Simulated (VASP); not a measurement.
VASP runs on Ti2N (space group P4_2/mnm) share one base input (PBEsol GGA, plane waves, VASP's PBE PAW potentials (set 64)) and change the settings named in each case.

**INCAR**
```
ALGO = Normal
EDIFF = 1E-6
ENCUT = 400
GGA = PS
ISIF = 2
ISMEAR = -1
LASPH = .TRUE.
LCHARG = .FALSE.
LMAXMIX = 4
LREAL = .FALSE.
LWAVE = .FALSE.
NELM = 100
PREC = Accurate
SIGMA = 0.136
SYSTEM = Ti2N
```

**KPOINTS**
```
K-points
0
Gamma
4 4 6
0 0 0
```

**POSCAR**
```
Ti2N
9.746990
  0.5000000000   0.0000000000   0.0000000000
  0.0000000000   0.5000000000   0.0000000000
  0.0000000000   0.0000000000   0.3067822989
Ti N
4 2
direct
  0.2960000000   0.2960000000   0.0000000000
  0.2040000000   0.7960000000   0.5000000000
  0.7040000000   0.7040000000   0.0000000000
  0.7960000000   0.2040000000   0.5000000000
  0.0000000000   0.0000000000   0.0000000000
  0.5000000000   0.5000000000   0.5000000000
```

POTCAR, in this order: Ti_sv N (PBE.64 set). Program: vasp_std.

```tsv
change	E(σ→0) (eV/atom)	pressure (GPa)	largest force (eV/Å)	−TS (eV)
base run	-9.8829	1.33	0.076	-0.1753
GGA removed, POTCAR Ti_sv N (LDA.64 set)	-10.2522	-3.91	0.125	-0.1801
KPOINTS 2×2×3 Γ-centred mesh	-9.9342	0.26	0.041	-0.1728
LDAU = .TRUE., LDAUJ = 0 0, LDAUL = 2 -1, LDAUTYPE = 2, LDAUU = 8.0 0	-5.8042	…	…	…
```

What belongs in the gaps?

- LDAU = .TRUE., LDAUJ = 0 0, LDAUL = 2 -1, LDAUTYPE = 2, LDAUU = 8.0 0, pressure (GPa): 25.57
- LDAU = .TRUE., LDAUJ = 0 0, LDAUL = 2 -1, LDAUTYPE = 2, LDAUU = 8.0 0, largest force (eV/Å): 0.109
- LDAU = .TRUE., LDAUJ = 0 0, LDAUL = 2 -1, LDAUTYPE = 2, LDAUU = 8.0 0, −TS (eV): -0.1501

All runs are without spin polarisation, so a magnetic state was never tried. The U of 8 eV on the Ti d shell of this metal shows what the setting does and is no recommended value. The 4×4×6 mesh wasn't checked against a denser one, and small forces can still move with it. Energies of different potentials or functionals, or with and without U, can't be compared for stability.  At 400 eV the pressure can carry a Pulay error.

Left out are runs that ran out of time, are held back, or changed the cell or the kind of run, fixed moments of cells without a moment, rows past the twelfth, gaps on odd meshes, pressures of charged cells and columns that move by less than the noise.

The structure comes from a measured Ti2N entry (P4_2/mnm) of the Crystallography Open Database, whose conditions weren't checked. The cell was not relaxed at this level, forces remain on its atoms, its lattice was scaled by up to 2.5 %.
